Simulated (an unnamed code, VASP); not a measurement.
# PbI2: VASP beside the unnamed code

One calculation is typed for both programs; each brings its own data sets. How far apart do they land? The cell is generated by rule, not measured, and may not be a known phase. The cell is taken from a series of runs on this material, whose earlier steps may have relaxed, scaled, displaced or heated it; both programs get it as it stands.

Method: plane waves, with VASP 6.6.1 beside it; PBEsol, in the unnamed code.

The structure was built from a prototype and need not be the compound's stable phase.

## Step 1: Set-up

Symmetry: Fm-3m, No. 225, cubic system. The conventional cell has a = 8.064 Å, b = 8.064 Å, c = 8.064 Å, α = 90.00°, β = 90.00°, γ = 90.00°. Nearest to Pb lie 8 I at 3.49 Å. Nearest to I lie 4 Pb at 3.49 Å. Farther neighbours and most contacts between anions are not listed.

## Step 2: VASP: relaxation of cell and atoms, PBEsol

The relaxed volume is the usual yardstick between codes: in a stiff, nearly cubic crystal its relative difference is about their pressure difference at one cell divided by the bulk modulus.

Lines of VASP's logs that name or quote its potential files are left out.

Contents of INCAR:

```
SYSTEM = PbI2
  ALGO = Normal
  EDIFF = 1E-6
  EDIFFG = -0.005
  ENCUT = 600
  GGA = PS
  IBRION = 2
  ISIF = 3
  ISMEAR = 0
  LASPH = .TRUE.
  LCHARG = .FALSE.
  LREAL = .FALSE.
  LWAVE = .FALSE.
  NELM = 100
  NSW = 100
  PREC = Accurate
  SIGMA = 0.02
```

Contents of POSCAR:

```
PbI2
1.0
    0.0000000000      4.0318700000      4.0318700000
    4.0318700000      0.0000000000      4.0318700000
    4.0318700000      4.0318700000      0.0000000000
Pb I
1 2
Direct
    0.0000000000      0.0000000000      0.0000000000
    0.2500000000      0.2500000000      0.2500000000
    0.7500000000      0.7500000000      0.7500000000
```

Contents of KPOINTS:

```
k-points
0
G
  6 6 6
  0 0 0
```

PAW data sets: Pb_d and I (PBE family, release 64).

Run with:

```console
mpirun -np 1 vasp_std > vasp.out
```

Numbers of over 12 decimals in the logs are rounded to 6 here.

Log:

```text
[banner, memory and clock lines left out]
POSCAR found type information on POSCAR PbI
 POSCAR found :  2 types and       3 ions
|                                                                             |
|                                                                             |
|     You enforced a specific xc type in the INCAR file but a different       |
|     [... a line on the potential file left out ...]
|     I HOPE YOU KNOW WHAT YOU ARE DOING!                                     |
|                                                                             |

 LDA part: xc-table for (Slater+PW92), standard interpolation
 POSCAR, INCAR and KPOINTS ok, starting setup
 FFT: planning ... GRIDC
 FFT: planning ... GRID_SOFT
 FFT: planning ... GRID
 WAVECAR not read
 entering main loop
N       E                     dE             d eps       ncg     rms          rms(c)
DAV:   1     0.241930019724E+03    0.24193E+03   -0.12877E+04   576   0.155E+03
DAV:   2     0.144820717997E+02   -0.22745E+03   -0.22204E+03   646   0.336E+02
DAV:   3    -0.842431347934E+01   -0.22906E+02   -0.21722E+02   764   0.110E+02
DAV:   4    -0.932594784362E+01   -0.90163E+00   -0.89868E+00   740   0.256E+01
DAV:   5    -0.934523936692E+01   -0.19292E-01   -0.19285E-01   716   0.327E+00    0.327E+00
DAV:   6    -0.898496111461E+01    0.36028E+00   -0.76362E-01   638   0.613E+00    0.194E+00
DAV:   7    -0.895159065859E+01    0.33370E-01   -0.31696E-01   610   0.280E+00    0.980E-01
DAV:   8    -0.895377502071E+01   -0.21844E-02   -0.49544E-02   606   0.203E+00    0.204E-01
DAV:   9    -0.895223998279E+01    0.15350E-02   -0.14709E-02   614   0.912E-01    0.704E-02
DAV:  10    -0.895222299163E+01    0.16991E-04   -0.97970E-04   608   0.232E-01    0.451E-02
DAV:  11    -0.895226620662E+01   -0.43215E-04   -0.22257E-04   620   0.901E-02    0.134E-02
DAV:  12    -0.895226415547E+01    0.20512E-05   -0.50740E-05   608   0.369E-02    0.114E-02
DAV:  13    -0.895226584726E+01   -0.16918E-05   -0.79882E-06   596   0.194E-02    0.385E-03
DAV:  14    -0.895226557093E+01    0.27634E-06   -0.27176E-06   474   0.136E-02
   1 F= -.89522656E+01 E0= -.89522656E+01  d E =-.895227E+01
       N       E                     dE             d eps       ncg     rms          rms(c)
DAV:   1    -0.112624931755E+02   -0.23102E+01   -0.61410E+01   732   0.960E+01    0.837E+00
DAV:   2    -0.937938856172E+01    0.18831E+01   -0.40488E+00   736   0.307E+01    0.291E+00
DAV:   3    -0.905853411176E+01    0.32085E+00   -0.13464E+00   736   0.144E+01    0.121E+00
DAV:   4    -0.905952931239E+01   -0.99520E-03   -0.26931E-02   712   0.119E+00    0.877E-01
DAV:   5    -0.905979314183E+01   -0.26383E-03   -0.55018E-03   628   0.732E-01    0.250E-01
DAV:   6    -0.905998692961E+01   -0.19379E-03   -0.58636E-04   760   0.210E-01    0.690E-02
DAV:   7    -0.906007426151E+01   -0.87332E-04   -0.95214E-05   586   0.688E-02    0.292E-02
DAV:   8    -0.906008493582E+01   -0.10674E-04   -0.79908E-06   550   0.159E-02    0.202E-02
DAV:   9    -0.906008904667E+01   -0.41108E-05   -0.47615E-06   458   0.112E-02    0.250E-03
DAV:  10    -0.906008935630E+01   -0.30963E-06   -0.18132E-07   434   0.352E-03
   2 F= -.90600894E+01 E0= -.90600894E+01  d E =-.107824E+00
       N       E                     dE             d eps       ncg     rms          rms(c)
DAV:   1    -0.906667310371E+01   -0.65841E-02   -0.19002E-01   732   0.600E+00    0.427E-01
DAV:   2    -0.906139603939E+01    0.52771E-02   -0.10616E-02   734   0.145E+00    0.162E-01
DAV:   3    -0.906039352767E+01    0.10025E-02   -0.41370E-03   736   0.818E-01    0.620E-02
DAV:   4    -0.906039843926E+01   -0.49116E-05   -0.70231E-05   662   0.674E-02    0.539E-02
DAV:   5    -0.906040143836E+01   -0.29991E-05   -0.21048E-05   612   0.417E-02    0.113E-02
DAV:   6    -0.906040249807E+01   -0.10597E-05   -0.25337E-06   492   0.193E-02    0.114E-03
DAV:   7    -0.906040260639E+01   -0.10832E-06   -0.28377E-07   338   0.428E-03
   3 F= -.90604026E+01 E0= -.90604026E+01  d E =-.108137E+00
[... lines that VASP prints between these steps are left out, but for these:]
 reached required accuracy - stopping structural energy minimisation
```

From OUTCAR (step 2):

```text
 ion  position               nearest neighbor table
   1  0.000  0.000  0.000-   3 3.49   3 3.49   3 3.49   2 3.49   3 3.49   2 3.49   2 3.49   2 3.49

   2  0.250  0.250  0.250-   1 3.49   1 3.49   1 3.49   1 3.49
   3  0.750  0.750  0.750-   1 3.49   1 3.49   1 3.49   1 3.49

----------------------------------------------------------------------------------------

  volume of cell :     131.0840

  direct lattice vectors                    reciprocal lattice vectors
     0.000000000  4.031870000  4.031870000    -0.124011935  0.124011935  0.124011935
     4.031870000  0.000000000  4.031870000     0.124011935 -0.124011935  0.124011935
     4.031870000  4.031870000  0.000000000     0.124011935  0.124011935 -0.124011935

 Following reciprocal coordinates:
            Coordinates               Weight
  0.000000  0.000000  0.000000      1.000000
  0.166667  0.000000  0.000000      8.000000
  0.333333  0.000000  0.000000      8.000000
  0.500000  0.000000  0.000000      4.000000
  0.166667  0.166667  0.000000      6.000000
  0.333333  0.166667  0.000000     24.000000
  0.500000  0.166667  0.000000     24.000000
 -0.333333  0.166667  0.000000     24.000000
 -0.166667  0.166667  0.000000     12.000000
  0.333333  0.333333  0.000000      6.000000
  0.500000  0.333333  0.000000     24.000000
 -0.333333  0.333333  0.000000     12.000000
  0.500000  0.500000  0.000000      3.000000
  0.500000  0.333333  0.166667     24.000000
 -0.333333  0.333333  0.166667     24.000000
 -0.333333  0.500000  0.166667     12.000000
   k-points           NKPTS =     16   k-points in BZ     NKDIM =     16   number of bands    NBANDS=     18
   number of dos      NEDOS =    301   number of ions     NIONS =      3
   total plane-waves  NPLWV = 110592
   dimension x,y,z NGX =    48 NGY =   48 NGZ =   48
   dimension x,y,z NGXF=    96 NGYF=   96 NGZF=   96
   ions per type =               1   2
[...]
17       5.8098      0.00000
     18       9.2692      0.00000

 k-point     6 :       0.3333    0.1667    0.0000
  band No.  band energies     occupation
      1     -13.1577      2.00000
      2     -13.1479      2.00000
      3     -13.1469      2.00000
      4     -13.1399      2.00000
      5     -13.1388      2.00000
      6      -8.8471      2.00000
      7      -7.9681      2.00000
      8      -3.9861      2.00000
      9       0.4063      2.00000
     10       0.4472      2.00000
     11       1.5452      2.00000
     12       1.9752      2.00000
     13       2.4556      2.00000
     14       2.7053      2.00000
     15       5.4496      0.00000
     16       6.4090      0.00000
     17       6.4287      0.00000
     18       9.8606      0.00000

 k-point     7 :       0.5000    0.1667    0.0000
  band No.  band energies     occupation
      1     -13.1591      2.00000
      2     -13.1493      2.00000
      3     -13.1463      2.00000
      4     -13.1396      2.00000
      5     -13.1388      2.00000
      6      -8.5024      2.00000
      7      -8.2445      2.00000
      8      -4.3131      2.00000
      9       0.4210      2.00000
     10       0.4644      2.00000
     11       1.2797      2.00000
     12       2.1924      2.00000
     13       2.3598      2.00000
     14       2.6151      2.00000
     15       6.4269      0.00000
     16       6.7059      0.00000
     17       7.0255      0.00000
     18       9.2852      0.00000

 k-point     8 :      -0.3333    0.1667    0.0000
  band No.  band energies     occupation
      1     -13.1575      2.00000
      2     -13.1499      2.00000
      3     -13.1468      2.00000
      4     -13.1393      2.00000
      5     -13.1392      2.00000
      6      -8.6112      2.00000
      7      -8.1589      2.00000
      8      -4.2287      2.00000
      9       0.4082      2.00000
     10       0.7998      2.00000
     11       1.0768      2.00000
     12       1.8342      2.00000
     13       2.4122      2.00000
     14       2.8040      2.00000
     15       6.2244      0.00000
     16       6.5345      0.00000
     17       6.9437      0.00000
     18       9.1679      0.00000

------------------------ aborting loop because EDIFF is reached ----------------------------------------

  FORCE on cell =-STRESS in cart. coord.  units (eV):
  Direction    XX          YY          ZZ          XY          YZ          ZX
  --------------------------------------------------------------------------------------
  augment    48.55533    48.55533    48.55533    -0.00001    -0.00001    -0.00001
  -------------------------------------------------------------------------------------
  Total        0.0031000      0.0031000      0.0031000     -0.0000000     -0.0000000     -0.0000000
  in kB        0.0420116      0.0420116      0.0420116     -0.0000000     -0.0000000     -0.0000000
  external PRESSURE =       0.0420116 kB  Pullay stress =       0.0000000 kB

 VOLUME and BASIS-vectors are now :
 -----------------------------------------------------------------------------
  energy-cutoff  :      600.00
  volume of cell :      118.22
      direct lattice vectors                 reciprocal lattice vectors
     0.000000000  3.895450316  3.895450316    -0.128354865  0.128354865  0.128354865
     3.895450316  0.000000000  3.895450316     0.128354865 -0.128354865  0.128354865
     3.895450316  3.895450316  0.000000000     0.128354865  0.128354865 -0.128354865

 POSITION                                       TOTAL-FORCE (eV/Angst)
 -----------------------------------------------------------------------------------
      0.00000      0.00000      0.00000        -0.000000     -0.000000     -0.000000
      1.94773      1.94773      1.94773         0.000000     -0.000000      0.000000
      5.84318      5.84318      5.84318        -0.000000      0.000000     -0.000000
 -----------------------------------------------------------------------------------
    total drift:                                0.000000     -0.000000      0.000000

  FREE ENERGIE OF THE ION-ELECTRON SYSTEM (eV)
  ---------------------------------------------------
  free  energy   TOTEN  =        -9.0604026064 eV

  energy  without entropy=       -9.0604026064  energy(sigma->0) =       -9.06040261

 reached required accuracy - stopping structural energy minimisation

[... 8 further parts left out ...]
```

(Part 1 of 2 ends here.)

[Lines on the potential files, build, host, timing and source positions are cut from VASP's logs without a mark.]

[Logs are printed without paths, hosts, clocks, repeated set-up lines and the standing remarks that a program may print on its own settings, such as how far it seeks lower states.]

[Hosts, paths, dates, database ids (printed as entryN), source tags and the programs' standing remarks are cut or masked in the printed files.]

[VASP runs that did not converge can be left out without a line of their own.]
